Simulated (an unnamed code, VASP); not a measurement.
# Cross-check of Mg2H86C4S4O55F12 between VASP and the unnamed code

Wanted: the spread between two codes on one cell, functional and k mesh. The cell is taken from a series of runs on this material, whose earlier steps may have relaxed, scaled, displaced or heated it; both programs get it as it stands.

Calculated with the unnamed code; plane waves, with VASP 6.6.1 beside it; PBEsol.

## 1. The starting structure

The cell holds 163 atoms: 55 O, 4 S, 4 C, 12 F, 86 H and 2 Mg. Cell: a = 11.994 Å, b = 11.994 Å, c = 11.994 Å, α = 90.0°, β = 90.0°, γ = 90.0°.

## 2. The unnamed code: single point, PBEsol

The unnamed code runs on its default PAW (the set named soft_2) files.

With cell and atoms fixed, the geometry can't cause a difference; cores, projectors, grids and the points listed under the comparison can.

Contents of input.yaml:

```yaml
crystal:
  lattice:
    - [11.99441, 0.0, 0.0]
    - [0.0, 11.99441, 0.0]
    - [0.0, 0.0, 11.99441]
  atoms:
    - { symbol: O, position: [0.23753, 0.21965, 0.28295] }
    - { symbol: S, position: [0.20557, 0.30836, 0.36137] }
    - { symbol: O, position: [0.08275, 0.30712, 0.3778] }
    - { symbol: O, position: [0.24308, 0.41551, 0.31505] }
    - { symbol: C, position: [0.2849, 0.27758, 0.49149] }
    - { symbol: F, position: [0.31451, 0.3754, 0.54331] }
    - { symbol: F, position: [0.22747, 0.20908, 0.56713] }
    - { symbol: F, position: [0.38179, 0.22213, 0.47364] }
    - { symbol: O, position: [0.68692, 0.20063, 0.9571] }
    - { symbol: S, position: [0.69953, 0.133, 0.05822] }
    - { symbol: O, position: [0.81697, 0.12042, 0.08821] }
    - { symbol: O, position: [0.64826, 0.02245, 0.04342] }
    - { symbol: C, position: [0.62205, 0.20132, 0.17536] }
    - { symbol: F, position: [0.5489, 0.13182, 0.22224] }
    - { symbol: F, position: [0.69567, 0.23456, 0.25866] }
    - { symbol: F, position: [0.55831, 0.292, 0.14449] }
    - { symbol: O, position: [0.38166, 0.64494, 0.69894] }
    - { symbol: S, position: [0.48564, 0.60586, 0.74689] }
    - { symbol: O, position: [0.58271, 0.62014, 0.67469] }
    - { symbol: O, position: [0.47326, 0.48994, 0.78147] }
    - { symbol: C, position: [0.50693, 0.69002, 0.87853] }
    - { symbol: F, position: [0.61375, 0.72239, 0.90128] }
    - { symbol: F, position: [0.4437, 0.78406, 0.87565] }
    - { symbol: F, position: [0.47203, 0.63031, 0.97149] }
    - { symbol: O, position: [0.9484, 0.63741, 0.21441] }
    - { symbol: S, position: [0.8597, 0.68554, 0.14687] }
    - { symbol: O, position: [0.86206, 0.80669, 0.1487] }
    - { symbol: O, position: [0.75008, 0.64237, 0.17614] }
    - { symbol: C, position: [0.88659, 0.64274, 0.99487] }
    - { symbol: F, position: [0.94081, 0.53832, 0.98785] }
[... 127 atom lines left out ...]
    - { symbol: H, position: [0.5978, 0.811, 0.19186] }
    - { symbol: O, position: [0.21099, 0.85455, 0.39264] }
    - { symbol: H, position: [0.27415, 0.80415, 0.41317] }
    - { symbol: H, position: [0.24113, 0.92427, 0.35826] }
    - { symbol: Mg, position: [0.86241, 0.47323, 0.55241] }
    - { symbol: Mg, position: [0.97704, 0.12567, 0.08981] }
kpoints:
  mp_grid: { grid: [1, 1, 1] }
hamiltonian:
  xc: pbesol
scf:
  occupations: { method: gaussian, width: 0.025 }
output:
  forces: true
  stress: true
  populations: intrinsic
  dos:
    method: { smearing: { sigma: 0.1 } }
    de: 0.1
    projected: { site_lists: { C: [C], F: [F], H: [H], Mg: [Mg], O: [O] } }
  eigenvalues: true
  write_density: true
  write_potential: true
  volumetric_format: npy
```

On the command line:

```console
> dft run input.yaml --threads 8 --pin off --max-ram 15872MiB --backend cpu --events-out ev --progress --plain --runs-dir out
```

Numbers of over 12 decimals in the logs are rounded to 6 here.

The program printed:

```text
Engine: dft, aarch64-unknown-linux-gnu
Pseudopotentials: kind: paw
Pseudopotential: O, paw, valence charge 6, recommended cutoff 420 eV (normal), O.paw
Pseudopotential: S, paw, valence charge 6, recommended cutoff 420 eV (normal), S.paw
Pseudopotential: C, paw, valence charge 4, recommended cutoff 420 eV (normal), C.paw
Pseudopotential: F, paw, valence charge 7, recommended cutoff 420 eV (normal), F.paw
Pseudopotential: H, paw, valence charge 1, recommended cutoff 420 eV (normal), H.paw
Pseudopotential: Mg, paw, valence charge 10, recommended cutoff 420 eV (normal), Mg.paw
Functional definition: PBEsol
  exchange = pbesol_x
  correlation = pbesol_c
Crystal: 163 atoms, lattice volume = 1725.586 Å³
Basis set: ecut = 420 eV, 33641 PW (Γ), exchange–correlation on 162×162×162 points (8 copies of the dense FFT grid, shifted against one another)
Bands: 443, of which v1, the nominal top of the filled ones, is band 280 counted from 1 (279 counted from 0)
Symmetry: 1 space group operations
Space group: P1 (ITA 1), of the structure as read, at distance tolerance 1.2e-4 Å
k-points: 1
Non-local potential: O, projectors of the file, l = 0: 2, l = 1: 2, l = 2: 1
Non-local potential: S, projectors of the file, l = 0: 2, l = 1: 2, l = 2: 2
Non-local potential: C, projectors of the file, l = 0: 2, l = 1: 2, l = 2: 1
Non-local potential: F, projectors of the file, l = 0: 2, l = 1: 2, l = 2: 1
Non-local potential: H, projectors of the file, l = 0: 2, l = 1: 1
Non-local potential: Mg, projectors of the file, l = 0: 3, l = 1: 2, l = 2: 1
PAW form: soft (Blöchl's): semilocal exchange-correlation on the pseudo side does not see the compensation charge
PAW frozen core: O, regenerated for the run's functional, and the local potential with it (the file was generated under x = pbe(κ = 0.804, μ = 0.219515), c = pbe(β = 0.066725))
PAW frozen core: S, regenerated for the run's functional, and the local potential with it (the file was generated under x = pbe(κ = 0.804, μ = 0.219515), c = pbe(β = 0.066725))
PAW frozen core: C, regenerated for the run's functional, and the local potential with it (the file was generated under x = pbe(κ = 0.804, μ = 0.219515), c = pbe(β = 0.066725))
PAW frozen core: F, regenerated for the run's functional, and the local potential with it (the file was generated under x = pbe(κ = 0.804, μ = 0.219515), c = pbe(β = 0.066725))
PAW frozen core: Mg, regenerated for the run's functional, and the local potential with it (the file was generated under x = pbe(κ = 0.804, μ = 0.219515), c = pbe(β = 0.066725))
PAW one-centre angular grid: O, 110 points (default); XC on 64 Gauss nodes
PAW one-centre angular grid: S, 110 points (default); XC on 64 Gauss nodes
PAW one-centre angular grid: C, 110 points (default); XC on 64 Gauss nodes
PAW one-centre angular grid: F, 110 points (default); XC on 64 Gauss nodes
PAW one-centre angular grid: H, 110 points (default); XC on 64 Gauss nodes
PAW one-centre angular grid: Mg, 110 points (default); XC on 64 Gauss nodes
Initial density: superposition of atomic densities (neutral atoms: chi_scale 0, normalization atom), corrected by the library's trained network
Initial wavefunctions: pseudopotential atomic-orbital guess
Functional: x = pbesol(κ = 0.804, μ = 0.123457), c = pbesol(β = 0.046)
SCF iter   1: F=—  HF=-50158.294251 eV  |F-HF|=—  |Δ(HF+E_count)|=         —  Δρ=7.40e-3  dr2=9.33e-1  ethr=1.77e-3  ⟨swp⟩=7.0  Hψ=2084  notcnv=0  defer=49
preconditioner: auto → Resta (q_TF=auto, 2.262 Å⁻¹)  ε∞=2.4  [insulator: Δε(μ)=4.579 eV  Ē_g=17.353 eV  σ=0.025 eV  W_gap=1.00  n_scr=340 (ndim 8)  ℏωp=20.5 eV  f_vac=0.285  D(μ)=0.00/eV (n_scr^D=0)  ε∞_Penn≈2.4]
SCF iter   2: F=—  HF=-50157.972107 eV  |F-HF|=—  |Δ(HF+E_count)|=   3.22e-1  Δρ=2.57e-3  dr2=1.41e-1  ethr=1.67e-4  ⟨swp⟩=3.0  Hψ=717  notcnv=0  defer=154
SCF iter   3: F=—  HF=-50157.935825 eV  |F-HF|=—  |Δ(HF+E_count)|=   3.63e-2  Δρ=1.19e-3  dr2=3.11e-2  ethr=2.51e-5  ⟨swp⟩=4.0  Hψ=571  notcnv=0  defer=154
SCF iter   4: F=—  HF=-50157.929010 eV  |F-HF|=—  |Δ(HF+E_count)|=   6.81e-3  Δρ=4.72e-4  dr2=4.91e-3  ethr=5.55e-6  ⟨swp⟩=2.0  Hψ=570  notcnv=0  defer=154
SCF iter   5: F=—  HF=-50157.928376 eV  |F-HF|=—  |Δ(HF+E_count)|=   6.34e-4  Δρ=2.15e-4  dr2=7.58e-4  ethr=8.77e-7  ⟨swp⟩=2.0  Hψ=766  notcnv=0  defer=154
SCF iter   6: F=—  HF=-50157.928420 eV  |F-HF|=—  |Δ(HF+E_count)|=   4.46e-5  Δρ=9.55e-5  dr2=1.49e-4  ethr=1.35e-7  ⟨swp⟩=2.0  Hψ=550  notcnv=0  defer=154
SCF iter   7: F=—  HF=-50157.928438 eV  |F-HF|=—  |Δ(HF+E_count)|=   1.74e-5  Δρ=2.98e-5  dr2=1.39e-5  ethr=2.65e-8  ⟨swp⟩=2.0  Hψ=550  notcnv=0  defer=154
SCF iter   8: F=—  HF=-50157.931921 eV  |F-HF|=—  |Δ(HF+E_count)|=   3.48e-3  Δρ=1.50e-5  dr2=3.30e-6  ethr=2.48e-9  ⟨swp⟩=3.0  Hψ=570  notcnv=0  defer=154
[...]
atom 157  H     -0.08206720    -0.61062097     0.63105102
  atom 158  H     -0.56665691     0.74889052    -1.04689276
  atom 159  O      0.27125939     0.72546322    -0.18265285
  atom 160  H     -0.11994892    -0.11708337     0.00524041
  atom 161  H      0.15336696    -0.82408289     0.33090517
  atom 162  Mg     0.28525246     0.30917105     0.35262251
  atom 163  Mg     1.77188985     0.12066820    -0.50952615
  max |Σ_I F_I| component: 2.08e-4 eV/Å
--- Stress (GPa, compression-positive) ---
       -1.130216       0.178429      -0.281011
        0.178429      -1.395635      -0.275514
       -0.281011      -0.275514      -1.621315
  P = ⅓ Tr σ = -1.3824 GPa (-13.824 kbar)
--- Band table (eV) ---
  k-point 0: bands = [... 276 lower, -1.3437, -1.2604, -1.1254, -1.0712, 3.4083, 3.5065, 3.6384, 3.7272, ... 159 higher]
--- intrinsic populations: 163 sites ---
  site symbol       q [e]
     0      O      6.8577
     1      S      3.8132
     2      O      6.8120
     3      O      6.8072
     4      C      3.4181
     5      F      7.2496
     6      F      7.2481
     7      F      7.2334
     8      O      6.8384
     9      S      3.7873
    10      O      6.9344
    11      O      6.8378
    12      C      3.4063
    13      F      7.2305
    14      F      7.2544
    15      F      7.2380
    16      O      6.8473
    17      S      3.7752
    18      O      6.8352
    19      O      6.8286
    20      C      3.4281
    21      F      7.2312
    22      F      7.2292
    23      F      7.2502
[...]
155      O      6.7726
   156      H      0.6187
   157      H      0.6193
   158      O      6.7282
   159      H      0.6099
   160      H      0.6159
   161     Mg      8.3857
   162     Mg      8.3909
  spilling = -0.000000 (of n_electrons = 560.000000)
```

Wall time 18 s (8 threads of Arm Neoverse V2, shared host); peak memory 2.4 GiB.

In the SCF lines HF is the Harris–Foulkes energy and dr2 the Hartree energy of the density residual, in eV; the loop may stop once dr2 is under the threshold and the program's other checks hold. Hψ counts applications of the Hamiltonian.

## 3. VASP: single point, PBEsol

The same cell, functional, mesh and smearing now go to VASP, with its own data sets.

Lines of VASP's logs that name or quote its potential files are left out.

Contents of INCAR:

```
SYSTEM = Mg2H86C4S4O55F12
PREC = Accurate
ENCUT = 600
EDIFF = 1E-06
NELM = 120
ISMEAR = 0
SIGMA = 0.025
LREAL = Auto
ALGO = Normal
GGA = PS
NBANDS = 386
LORBIT = 11
LWAVE = .FALSE.
LCHARG = .FALSE.
ISIF = 2
LASPH = .TRUE.
GGA_COMPAT = .FALSE.
EFERMI = MIDGAP
```

Contents of POSCAR:

```
Mg2H86C4S4O55F12
1.0
   11.9944100000      0.0000000000      0.0000000000
    0.0000000000     11.9944100000      0.0000000000
    0.0000000000      0.0000000000     11.9944100000
O S C F H Mg
55 4 4 12 86 2
Direct
    0.2375300000      0.2196500000      0.2829500000
    0.0827500000      0.3071200000      0.3778000000
    0.2430800000      0.4155100000      0.3150500000
    0.6869200000      0.2006300000      0.9571000000
    0.8169700000      0.1204200000      0.0882100000
    0.6482600000      0.0224500000      0.0434200000
    0.3816600000      0.6449400000      0.6989400000
    0.5827100000      0.6201400000      0.6746900000
    0.4732600000      0.4899400000      0.7814700000
    0.9484000000      0.6374100000      0.2144100000
    0.8620600000      0.8066900000      0.1487000000
    0.7500800000      0.6423700000      0.1761400000
    0.5132000000      0.1428400000      0.6786900000
    0.3629200000      0.0250100000      0.3199200000
    0.7337500000      0.5770300000      0.5316500000
    0.6351000000      0.8256000000      0.4016300000
    0.9364400000      0.9931200000      0.4451100000
    0.7565400000      0.3450100000      0.4897600000
    0.1308000000      0.3253400000      0.7600200000
    0.3319400000      0.9679400000      0.8581900000
    0.3398900000      0.6873500000      0.4722800000
    0.9634700000      0.2967200000      0.0811700000
    0.6236500000      0.4140500000      0.9104400000
    0.9850700000      0.9523700000      0.0730100000
    0.9513700000      0.6107700000      0.6209300000
    0.3598700000      0.3061100000      0.7711800000
    0.0080700000      0.7587000000      0.3830800000
    0.7922000000      0.2175800000      0.7723900000
    0.3391900000      0.7598400000      0.1591400000
    0.4149200000      0.5326200000      0.2710100000
[... 127 atom lines left out ...]
    0.5855500000      0.9113300000      0.1006500000
    0.5978000000      0.8110000000      0.1918600000
    0.2741500000      0.8041500000      0.4131700000
    0.2411300000      0.9242700000      0.3582600000
    0.8624100000      0.4732300000      0.5524100000
    0.9770400000      0.1256700000      0.0898100000
```

Contents of KPOINTS:

```
Automatic mesh
0
Gamma
1 1 1
0 0 0
```

The projector-augmented-wave data sets are O, S, C, F, H and Mg (PBE family, release 64).

On the command line:

```console
> export OMP_NUM_THREADS=3
> mpirun -np 1 vasp_gam
```

The program printed:

```text
[banner, memory and clock lines left out]
running    1 mpi-ranks, on    1 nodes
[...]
Offloading initialized ...    1 GPUs detected
[...]
|                                                                             |
|               ----> ADVICE to this user running VASP <----                  |
|                                                                             |
|     You enforced a specific xc type in the INCAR file but a different       |
|     [... a line on the potential file left out ...]
|     I HOPE YOU KNOW WHAT YOU ARE DOING!                                     |
|                                                                             |

 LDA part: xc-table for (Slater+PW92), standard interpolation
 POSCAR, INCAR and KPOINTS ok, starting setup
[...]
entering main loop
       N       E                     dE             d eps       ncg     rms          rms(c)
DAV:   1     0.492821834001E+04    0.49282E+04   -0.33550E+05   812   0.150E+03
DAV:   2    -0.439188737944E+03   -0.53674E+04   -0.51386E+04   966   0.351E+02
DAV:   3    -0.908006105847E+03   -0.46882E+03   -0.46529E+03   936   0.108E+02
DAV:   4    -0.916231606222E+03   -0.82255E+01   -0.81950E+01   936   0.154E+01
[...]
DAV:  18    -0.835475092299E+03    0.11727E-05   -0.14121E-05   936   0.112E-02    0.519E-03
DAV:  19    -0.835475091273E+03    0.10261E-05   -0.40906E-06   792   0.759E-03    0.353E-03
DAV:  20    -0.835475091262E+03    0.11165E-07   -0.26671E-06   824   0.397E-03
   1 F= -.83547509E+03 E0= -.83547509E+03  d E =0.000000E+00
```

Parts of OUTCAR (step 3):

```text
  FREE ENERGIE OF THE ION-ELECTRON SYSTEM (eV)
  ---------------------------------------------------
  free  energy   TOTEN  =      -835.4750912622 eV

  energy  without entropy=     -835.4750912622  energy(sigma->0) =     -835.47509126
```

The run ends at a pressure of -1.45 GPa, with forces up to 3.4 eV/Å.

## 4. Differences

Known differences besides the potentials themselves: the data sets hold 560 valence electrons in the unnamed code (on its default PAW (the set named soft_2) files) and 544 in VASP; the cutoff is 420 eV in the unnamed code and 600 eV in VASP (PREC = Accurate, projectors in real space); the unnamed code makes its cores anew for this functional, VASP keeps those of its PBE data sets. Total energies have different zeros and are not compared.

Compared:

```
              quantity  unnamed  VASP  difference
        pressure (GPa)   -1.38  -1.45       +0.07
gap on the k mesh (eV)   4.479  4.381      +0.099
```

Forces on 10 of the 163 atoms, those with the largest forces and the largest differences (eV/Å; atoms numbered as in POSCAR):

```
atom         unnamed x, y, z            VASP x, y, z
 S56  -1.377, -0.681, -2.919  -1.409, -0.659, -3.064
 C60    1.225, -0.850, 3.439    0.948, -0.781, 3.152
 C61    -1.045, 2.284, 2.005    -0.768, 2.197, 1.705
 C62    -0.486, 0.953, 2.973    -0.500, 0.712, 2.670
 C63   2.006, -1.702, -1.800   1.996, -1.676, -1.406
 F65    0.527, 1.765, -1.980    0.357, 1.563, -1.768
 F66   -1.040, 0.699, -0.712   -0.676, 0.489, -0.782
 F67   0.630, -0.341, -0.310   0.320, -0.640, -0.120
 F73    -1.494, 2.077, 0.699    -1.344, 1.797, 0.688
 F74    0.553, -0.223, 0.704    0.167, -0.238, 0.485
```

The forces differ by 91 meV/Å r.m.s., which is 13.9 % of the r.m.s. force of 0.654 eV/Å (both taken over all components). A gap on the mesh is an upper bound, since the band edges may lie between its points.

## 5. Outcome

```
r.m.s. force difference (single point, PBEsol)         : 14 % of the r.m.s. force
difference in gap on the k mesh (single point, PBEsol) : 0.099 eV
```

What this shows: The r.m.s. force difference is 14 % of the r.m.s. force (single point, PBEsol), beyond the 3 % picked in this series as the mark of a large difference. The data sets hold unlike numbers of valence electrons (560 in the unnamed code and 544 in VASP), so part of the differences may come from the potentials. By the marks of this series, far apart in the single point, PBEsol pair: the r.m.s. force difference, 14 % of the r.m.s. force and the difference in gap on the k mesh, 0.099 eV. What causes the difference of the single point, PBEsol pair stays open here. How closely two codes agree says nothing of how well the functional describes the real material.

[Lines on the potential files, build, host, timing and source positions are cut from VASP's logs without a mark.]

[Logs are printed without paths, hosts, clocks, repeated set-up lines and the standing remarks that a program may print on its own settings, such as how far it seeks lower states.]

[Hosts, paths, dates, database ids (printed as entryN), source tags and the programs' standing remarks are cut or masked in the printed files.]

[VASP runs that did not converge can be left out without a line of their own.]
